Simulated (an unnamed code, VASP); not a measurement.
# Cross-check of GaAs (GaAs(110)) between VASP and the unnamed code, part 3 of 3

One calculation is typed for both programs; each brings its own data sets and cutoff. How far apart do they land?  The structure shown is the end of the VASP relaxation below.

VASP 6.6.1 and the unnamed code.

So far: The starting structure; VASP: relaxation, PBE; the unnamed code: single point, PBE; Differences; Looking for the cause; VASP: band structure, PBE.

## (6) VASP: band structure, PBE (continued)

Level of this step: PBE; plane waves and PAW (Ga, As) (VASP).

Numbers of over 12 decimals in the logs are rounded to 6 here.

Parts of OUTCAR (step 6):

```text
  Total       10.1170253      6.3109099     -0.3416503      0.0000000      0.0000000      0.0000000
  in kB       22.5138457     14.0439355     -0.7602888      0.0000000      0.0000000      0.0000000
  external PRESSURE =      11.9324975 kB  Pullay stress =       0.0000000 kB

 POSITION                                       TOTAL-FORCE (eV/Angst)
 -----------------------------------------------------------------------------------
      0.00000      0.32570      8.44118         0.000000      0.000608      0.002575
      1.97562      2.67413      9.94662        -0.000000      0.008046      0.021482
      0.00000      5.50772     12.19004         0.000000      0.003856     -0.013186
      1.97562      2.70499     14.20321         0.000000      0.006647      0.015124
      0.00000      5.51651     16.30421         0.000000      0.001859      0.000000
      1.97562      2.70499     18.40521         0.000000      0.006647     -0.015124
      0.00000      5.50772     20.41839        -0.000000      0.003856      0.013186
      1.97562      2.67413     22.66181         0.000000      0.008046     -0.021482
      0.00000      0.32570     24.16724         0.000000      0.000608     -0.002575
      0.00000      4.13036     10.11654         0.000000     -0.007873     -0.009016
      1.97562      1.54219      7.70378         0.000000      0.008674      0.009556
      0.00000      4.14582     14.24563         0.000000     -0.005494     -0.017164
      1.97562      1.37069     12.10348        -0.000000     -0.001233      0.003777
      0.00000      4.14582     18.36280         0.000000     -0.005494      0.017164
[...]
-----------------------------------------------------------------------------------
    total drift:                                0.000000     -0.037416      0.000008

  FREE ENERGIE OF THE ION-ELECTRON SYSTEM (eV)
  ---------------------------------------------------
  free  energy   TOTEN  =       -72.6583633789 eV

  energy  without entropy=      -72.6583633789  energy(sigma->0) =      -72.65836338

[... 2 parts as in an earlier step ...]

[... 1 further part left out ...]
[key lines of the parts left out:]
E-fermi :  -0.2440
```

## (7) the unnamed code: band structure, PBE

The same cell, functional, mesh and smearing now go to the unnamed code, which takes its cutoff from its data sets.

Input file input.yaml:

```yaml
crystal:
  lattice:
    - [3.9512495857, 0.0, 0.0]
    - [0.0, 5.5879107524, 0.0]
    - [0.0, 0.0, 32.608424014]
  atoms:
    - { symbol: Ga, position: [0.0, 0.0582866496, 0.258865071] }
    - { symbol: Ga, position: [0.5, 0.4785562781, 0.3050321714] }
    - { symbol: Ga, position: [0.0, 0.9856493879, 0.3738308765] }
    - { symbol: Ga, position: [0.5, 0.4840792809, 0.435568876] }
    - { symbol: Ga, position: [0.0, 0.9872217928, 0.5] }
    - { symbol: Ga, position: [0.5, 0.4840792809, 0.564431124] }
    - { symbol: Ga, position: [0.0, 0.9856493879, 0.6261691235] }
    - { symbol: Ga, position: [0.5, 0.4785562781, 0.6949678286] }
    - { symbol: Ga, position: [0.0, 0.0582866496, 0.741134929] }
    - { symbol: As, position: [0.0, 0.7391601777, 0.3102432276] }
    - { symbol: As, position: [0.5, 0.2759863515, 0.2362512473] }
    - { symbol: As, position: [0.0, 0.7419263943, 0.4368694906] }
    - { symbol: As, position: [0.5, 0.2452949114, 0.3711763477] }
    - { symbol: As, position: [0.0, 0.7419263943, 0.5631305094] }
    - { symbol: As, position: [0.5, 0.2448993444, 0.5] }
    - { symbol: As, position: [0.0, 0.7391601777, 0.6897567724] }
    - { symbol: As, position: [0.5, 0.2452949114, 0.6288236523] }
    - { symbol: As, position: [0.5, 0.2759863515, 0.7637487527] }
hamiltonian:
  xc: pbe
  pseudopotentials: { kind: paw }
kpoints:
  mp_grid: { grid: [6, 5, 1] }
  band_path:
    path:
      - [0.0, 0.0, 0.0]
      - [0.07692, 0.0, 0.0]
      - [0.15385, 0.0, 0.0]
      - [0.26923, 0.0, 0.0]
      - [0.34615, 0.0, 0.0]
      - [0.42308, 0.0, 0.0]
      - [0.5, 0.0, 0.0]
      - [0.5, 0.07692, 0.0]
      - [0.5, 0.19231, 0.0]
      - [0.5, 0.26923, 0.0]
      - [0.5, 0.34615, 0.0]
      - [0.5, 0.46154, 0.0]
      - [0.5, 0.5, 0.0]
      - [0.42308, 0.5, 0.0]
      - [0.30769, 0.5, 0.0]
      - [0.23077, 0.5, 0.0]
      - [0.11538, 0.5, 0.0]
      - [0.03846, 0.5, 0.0]
      - [0.0, 0.5, 0.0]
      - [0.0, 0.38462, 0.0]
      - [0.0, 0.30769, 0.0]
      - [0.0, 0.23077, 0.0]
      - [0.0, 0.11538, 0.0]
      - [0.0, 0.03846, 0.0]
      - [0.03846, 0.03846, 0.0]
      - [0.11538, 0.11538, 0.0]
      - [0.19231, 0.19231, 0.0]
      - [0.30769, 0.30769, 0.0]
      - [0.38462, 0.38462, 0.0]
      - [0.5, 0.5, 0.0]
    npoints: 1
scf:
  occupations: { method: gaussian, width: 0.03 }
  n_extra_bands: 15
efield:
  axis: 3
  dipole_correction: true
  ramp_width: 0.04
output:
  forces: true
  eigenvalues: true
```

On the command line:

```sh
> dft run input.yaml --threads 8 --pin off --max-ram 18432MiB --backend cpu --events-out ev --progress --plain --runs-dir out
```

Output:

```text
[...]
Crystal: 18 atoms, lattice volume = 719.969 Å³
Basis set: ecut = 420 eV, 14111 PW (Γ), exchange–correlation on 54×80×450 points (8 copies of the dense FFT grid, shifted against one another)
Bands: 141, of which v1, the nominal top of the filled ones, is band 126 counted from 1 (125 counted from 0)
Symmetry: 2 space group operations
[...]
k-point 0: bands = [... 122 lower, 2.2979, 2.3276, 2.5766, 2.7004, 3.3634, 3.8505, 4.1142, 4.3741, ... 11 higher]
  k-point 1: bands = [... 122 lower, 2.0864, 2.1420, 2.2757, 2.3126, 3.8225, 4.0912, 4.2968, 4.3047, ... 11 higher]
  k-point 2: bands = [... 122 lower, 1.6596, 1.7250, 1.7351, 1.7426, 3.7058, 3.8795, 4.0849, 4.3229, ... 11 higher]
  k-point 11: bands = [... 122 lower, 1.0541, 1.1947, 1.5377, 1.5548, 3.4173, 3.8523, 3.9474, 4.8546, ... 11 higher]
[key lines of the parts left out:]
SCF converged after 10 iterations
Free energy (F): -77756.879202 eV
Fermi energy:    3.031882 eV
Dipole field:    D = 0.000042 V/Å  (p = 0.000166 e·Å, saw-weighted, corrected)
Work function:   Φ+ = 4.2726 eV   Φ− = 4.2739 eV
```

Run time: 1.8 min. Hardware: 8 threads of Arm Neoverse N1, shared host; peak memory 5.2 GiB; 14 min of CPU time.

## (8) Side by side

The two programs side by side:

```csv
quantity,unnamed code,VASP,difference
gap over the path points (eV),0.558,0.583,-0.025
```

Levels at points of the path, from each program's valence-band top (eV; 4 filled, then empty):

```
k (reciprocal lattice)                                 unnamed                                    VASP
     0.000 0.000 0.000   -0.40 -0.37 -0.12 0.00 0.66 1.15 1.41   -0.40 -0.37 -0.12 0.00 0.70 1.16 1.44
     0.077 0.000 0.000  -0.67 -0.62 -0.47 -0.38 1.07 1.22 1.63  -0.67 -0.62 -0.47 -0.39 1.09 1.23 1.65
     0.154 0.000 0.000  -1.09 -1.00 -0.68 -0.68 1.28 1.50 1.76  -1.09 -1.00 -0.68 -0.68 1.29 1.52 1.77
     0.269 0.000 0.000  -1.48 -1.39 -1.22 -0.89 1.30 1.48 1.80  -1.49 -1.39 -1.21 -0.88 1.31 1.50 1.82
     0.346 0.000 0.000  -1.79 -1.61 -1.37 -1.07 1.04 1.16 1.70  -1.79 -1.60 -1.36 -1.07 1.05 1.17 1.71
     0.423 0.000 0.000  -1.92 -1.72 -1.48 -1.28 0.82 0.84 1.63  -1.91 -1.71 -1.46 -1.27 0.82 0.84 1.65
     0.500 0.000 0.000  -1.89 -1.77 -1.52 -1.40 0.70 0.74 1.54  -1.89 -1.77 -1.50 -1.38 0.70 0.74 1.55
     0.500 0.077 0.000  -1.85 -1.77 -1.50 -1.39 0.77 0.77 1.63  -1.84 -1.77 -1.48 -1.37 0.77 0.77 1.64
     0.500 0.192 0.000  -1.77 -1.70 -1.40 -1.34 0.94 1.02 1.78  -1.77 -1.69 -1.38 -1.32 0.95 1.03 1.80
     0.500 0.269 0.000  -1.76 -1.59 -1.32 -1.27 1.02 1.14 1.69  -1.75 -1.59 -1.30 -1.26 1.03 1.16 1.72
```

At this near-relaxed geometry the largest component of a force difference is 84 meV/Å. Among the levels compared (up to four filled and three empty ones at each point), filled levels agree within 22 meV and empty ones within 33 meV.

## (9) Results

```json
{"r.m.s. force difference (single point, PBE)": "21 meV/Å", "r.m.s. force difference (band structure, PBE)": "21 meV/Å"}
```

What this shows: The r.m.s. force difference is 21 meV/Å (single point, PBE), beyond the 12 meV/Å picked in this series as the mark of a large difference. For single point, PBE: no further run halves the r.m.s. force difference; only the unnamed code's side was varied. No further run finished for the band structure, PBE pair; the unlike valence counts (252 against 72 electrons) are a candidate cause, untested here. 3 further runs on this material are not shown. How closely two codes agree says nothing of how well the functional describes the real material.

[Lines on the potential files, build, host, timing and source positions are cut from VASP's logs without a mark.]

[Logs are printed without paths, hosts, clocks, repeated set-up lines and the standing remarks that a program may print on its own settings, such as how far it seeks lower states.]

[Hosts, paths, dates, database ids (printed as entryN), source tags and the programs' standing remarks are cut or masked in the printed files.]
